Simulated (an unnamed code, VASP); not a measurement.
# TiO2 in two plane-wave programs

Wanted: the spread between two codes on one cell, functional and k mesh. The cell is taken from a series of runs on this material, whose earlier steps may have relaxed, scaled, displaced or heated it; both programs get it as it stands.

Method: plane waves, with VASP 6.6.1 beside it; PBE, in the unnamed code.

## (1) Starting point

The cell holds 3 atoms: 1 Ti and 2 O. Cell: a = 2.989 Å, b = 3.102 Å, c = 28.308 Å, α = 90.0°, β = 90.0°, γ = 118.8°. Vacuum lies along c.

## (2) the unnamed code: zone-centre phonons, PBE, pair 1

The unnamed code runs on its PAW soft_1 files.

Second derivatives magnify differences that forces hide, and they need a tight electronic threshold.

Input file input.yaml:

```yaml
crystal:
  lattice:
    - [2.9892727574, 0.0, 0.0]
    - [-1.4946363787, 2.7182254542, 0.0]
    - [0.0, 0.0, 28.308]
  atoms:
    - { symbol: Ti, position: [0.0, 0.0, 0.3532570298] }
    - { symbol: O, position: [0.334117971, 0.668235942, 0.3862883987] }
    - { symbol: O, position: [0.665882029, 0.331764058, 0.3202256609] }
  periodic: [true, true, false]
kpoints:
  mp_grid: { grid: [9, 9, 1] }
hamiltonian:
  xc: pbe
  pseudopotentials: { kind: paw, paw: { folder: soft_1 } }
scf:
  occupations: { method: fixed }
output:
  eigenvalues: true
phonons:
  method: dfpt
```

On the command line:

```
$ dft run input.yaml --threads 4 --pin off --max-ram 16384MiB --backend cpu --events-out ev --progress --plain --runs-dir out
```

Numbers of over 12 decimals in the logs are rounded to 6 here.

Output:

```text
Warning: crystal.symmetry: narrowed to the stabiliser of the run's FFT grids — unitary ops 4 → 2. A phonons.method: dfpt run fills in the rows of the dynamical matrix that it does not solve by its symmetry operations, which is exact only for operations that map its FFT grids onto themselves: filled in by any other, the frequencies could depend on the order in which like atoms are typed, or, by more than the grids' own error, on where the crystal sits among the grids' points. Excluded: 2 operations. The run can therefore solve more perturbations, solve them on more k-points, or both, and cost more. [rest of the remark cut]
Engine: dft, aarch64-unknown-linux-gnu
Pseudopotentials: kind: paw
Pseudopotential: Ti, paw, valence charge 12, recommended cutoff 420 eV (normal), soft_1/Ti.paw
Pseudopotential: O, paw, valence charge 6, recommended cutoff 420 eV (normal), soft_1/O.paw
Functional definition: PBE
  parameter kappa = 0.804
  parameter beta = 0.066725
  exchange = pbe_x(kappa = kappa, mu = beta*pi^2/3)
  correlation = pbe_c(beta = beta)
Crystal: 3 atoms, lattice volume = 230.017 Å³
Basis set: ecut = 420 eV, 4459 PW (Γ), exchange–correlation on 48×48×384 points (8 copies of the dense FFT grid, shifted against one another)
Bands: 16, of which v1, the nominal top of the filled ones, is band 12 counted from 1 (11 counted from 0)
Symmetry: 4 space group operations
k-points: 25 of 81 (irreducible under 2 space group operations, time reversal used)
Non-local potential: Ti, projectors of the file, l = 0: 3, l = 1: 2, l = 2: 3, l = 3: 1
Non-local potential: O, projectors of the file, l = 0: 2, l = 1: 2, l = 2: 1
PAW form: soft (Blöchl's): semilocal exchange-correlation on the pseudo side does not see the compensation charge
PAW one-centre angular grid: Ti, 590 points (default); XC on 64 Gauss nodes
PAW one-centre angular grid: O, 110 points (default); XC on 64 Gauss nodes
Initial density: superposition of atomic densities (neutral atoms: chi_scale 0, normalization atom)
Initial wavefunctions: pseudopotential atomic-orbital guess
Functional: x = pbe(κ = 0.804, μ = 0.219515), c = pbe(β = 0.066725)
SCF iter   1: F=—  HF=-3643.015051 eV  |F-HF|=—  |Δ(HF+E_count)|=         —  Δρ=8.95e-2  dr2=1.97e1  ethr=3.10e-3  ⟨swp⟩=6.3  Hψ=2319  notcnv=0  defer=45
preconditioner: auto → none  [insulator: Δε(μ)=6.606 eV  Ē_g=13.090 eV  n_scr=16 (ndim 8)  ℏωp=9.8 eV  f_vac=0.800  ε∞_Penn≈1.6]
SCF iter   2: F=—  HF=-3648.060169 eV  |F-HF|=—  |Δ(HF+E_count)|=    5.05e0  Δρ=2.46e-1  dr2=1.63e2  ethr=3.10e-3  ⟨swp⟩=5.7  Hψ=1683  notcnv=0  defer=39  recentre
SCF iter   3: F=—  HF=-3640.102409 eV  |F-HF|=—  |Δ(HF+E_count)|=    7.96e0  Δρ=5.48e-2  dr2=8.33e0  ethr=3.10e-3  ⟨swp⟩=5.0  Hψ=1540  notcnv=0  defer=43
SCF iter   4: F=—  HF=-3638.569392 eV  |F-HF|=—  |Δ(HF+E_count)|=    1.53e0  Δρ=2.33e-2  dr2=1.57e0  ethr=3.10e-3  ⟨swp⟩=3.2  Hψ=1150  notcnv=0  defer=44
SCF iter   5: F=—  HF=-3638.407468 eV  |F-HF|=—  |Δ(HF+E_count)|=   1.62e-1  Δρ=1.81e-2  dr2=9.37e-1  ethr=3.10e-3  ⟨swp⟩=3.6  Hψ=952  notcnv=0  defer=50
SCF iter   6: F=—  HF=-3638.339605 eV  |F-HF|=—  |Δ(HF+E_count)|=   6.79e-2  Δρ=1.43e-2  dr2=6.00e-1  ethr=3.10e-3  ⟨swp⟩=2.8  Hψ=825  notcnv=0  defer=40
SCF iter   7: F=—  HF=-3638.261378 eV  |F-HF|=—  |Δ(HF+E_count)|=   7.82e-2  Δρ=8.41e-3  dr2=2.07e-1  ethr=2.50e-3  ⟨swp⟩=2.1  Hψ=558  notcnv=0  defer=30
SCF iter   8: F=—  HF=-3638.237801 eV  |F-HF|=—  |Δ(HF+E_count)|=   2.36e-2  Δρ=1.00e-3  dr2=1.79e-3  ethr=8.61e-4  ⟨swp⟩=2.3  Hψ=745  notcnv=0  defer=28
SCF iter   9: F=—  HF=-3638.239500 eV  |F-HF|=—  |Δ(HF+E_count)|=   1.70e-3  Δρ=1.83e-3  dr2=1.03e-2  ethr=7.45e-6  ⟨swp⟩=3.6  Hψ=931  notcnv=0  defer=49
SCF iter  10: F=—  HF=-3638.237901 eV  |F-HF|=—  |Δ(HF+E_count)|=   1.60e-3  Δρ=6.92e-4  dr2=9.89e-4  ethr=7.45e-6  ⟨swp⟩=2.9  Hψ=721  notcnv=0  defer=50
SCF iter  11: F=—  HF=-3638.237677 eV  |F-HF|=—  |Δ(HF+E_count)|=   2.23e-4  Δρ=1.13e-4  dr2=3.22e-5  ethr=4.12e-6  ⟨swp⟩=2.9  Hψ=784  notcnv=0  defer=49
SCF iter  12: F=—  HF=-3638.237671 eV  |F-HF|=—  |Δ(HF+E_count)|=   6.76e-6  Δρ=3.16e-5  dr2=1.99e-6  ethr=1.34e-7  ⟨swp⟩=2.9  Hψ=699  notcnv=0  defer=49
SCF iter  13: F=—  HF=-3638.237701 eV  |F-HF|=—  |Δ(HF+E_count)|=   3.03e-5  Δρ=6.12e-6  dr2=6.02e-8  ethr=8.29e-9  ⟨swp⟩=3.0  Hψ=776  notcnv=0  defer=45
SCF iter  14: F=—  HF=-3638.237701 eV  |F-HF|=—  |Δ(HF+E_count)|=   1.32e-8  Δρ=1.01e-6  dr2=3.21e-9  ethr=2.51e-10  ⟨swp⟩=3.2  Hψ=835  notcnv=0  defer=43
SCF iter  15: F=—  HF=-3638.237701 eV  |F-HF|=—  |Δ(HF+E_count)|=  2.73e-10  Δρ=5.58e-7  dr2=5.24e-10  ethr=1.34e-11  ⟨swp⟩=3.4  Hψ=793  notcnv=0  defer=44
SCF iter  16: F=-3638.237701 eV  HF=-3638.237701 eV  |F-HF|=2.96e-11  |Δ(HF+E_count)|=  3.23e-11  Δρ=1.31e-7  dr2=3.01e-11  ethr=1.00e-12  ⟨swp⟩=15.6  Hψ=3655  notcnv=0
SCF 1 converged in 16 iterations: F = -3638.237701 eV  dr2 = 3.01e-11
  greatest PAW one-centre occupation: 0.999 electrons in one spin orbital (limit 2), on the Ti atom at site 0 (counted from 0), in its partial waves of l = 0
DFPT response loops at Γ: preconditioner auto → none (the input reference at scf.mixing.eps_inf says where Resta's filter doesn't serve); β = 0.50; Broyden in place of MSR1
SCF converged after 16 iterations
Free energy (F): -3638.237701 eV
Harris-Foulkes:  -3638.237701 eV  (|F-HF|=2.96e-11)
Internal energy: -3638.237701 eV  (E = F + TS)
E sigma→0 (E₀):  -3638.237701 eV
Fermi energy:    -8.105817 eV
--- Per-component energies (eV) ---
  E_band       = -594.449816
  E_kinetic    = 612.527843
  E_local      = -41022.489804  (includes V_loc(G=0)·N_el)
  E_nonlocal   = 161.014269
  E_hartree    = 20118.833337
  E_xc         = -259.403249
  E_vxc        = -328.165475  (∫ρ·V_xc dr)
  E_paw        = -1364.059293  (= ΣΔE_a)
  E_vpaw       = -255.005203  (= ΣTr[D̂ρ^β])
  E_aug_tail   = 0.001473  (compensation charges beyond the density's cutoff)
  E_ewald      = 18115.337723
  E_smearing   = -0.000000  (= −TS)
  E_closure    = 0.000000  (closes the sum)
  Σ components = -3638.237701   (vs F -3638.237701, Δ=0.00e0)
--- Band table (eV; the first three rows and the last of 25) ---
  k-point 0: bands = [... 8 lower, -11.5462, -8.7250, -8.4245, -8.2468, -5.6556, -5.4888, -3.9161, -1.6051]
  k-point 1: bands = [... 8 lower, -11.4176, -9.0020, -8.4802, -8.4599, -5.4655, -5.2714, -3.9701, -1.9882]
  k-point 2: bands = [... 8 lower, -11.1380, -9.8644, -8.8664, -8.2037, -5.1990, -4.8958, -4.1774, -2.5841]
  k-point 24: bands = [... 8 lower, -10.7027, -9.9834, -9.6604, -8.4140, -5.0285, -4.5196, -4.4433, -2.4228]
--- Phonons (Γ-DFPT): 9 representative perturbations + reference, on 25 of 81 k-points (Σ response iterations 45) ---
  ASR residual: 1.600e-4 → 0.000e0 eV/Å²; symmetrization residual: 6.765e-6 eV/Å²
  The last average, over the group as it would stand without the narrowing to the FFT grids, took up to 2.925e-6 eV/Å² of the zone centre's force constants
  ASR residual per site (eV/Å²): 1.60e-4 1.66e-5 1.70e-5
  Γ frequencies (cm⁻¹): -183.63 -74.26 0.00 0.00 0.00 448.58 479.47 555.54 588.73
  non-analytic LO–TO correction: not included (Born effective charges unavailable; polar crystals: no LO–TO splitting at Γ)
```

The job ended after 27 s (4 threads of Arm Neoverse V1, shared host; peak memory 0.78 GiB).

(Continued in part 2 of 3.)

[Lines on the potential files, build, host, timing and source positions are cut from VASP's logs without a mark.]

[Logs are printed without paths, hosts, clocks, repeated set-up lines and the standing remarks that a program may print on its own settings, such as how far it seeks lower states.]

[Hosts, paths, dates, database ids (printed as entryN), source tags and the programs' standing remarks are cut or masked in the printed files.]

[VASP runs that did not converge can be left out without a line of their own.]
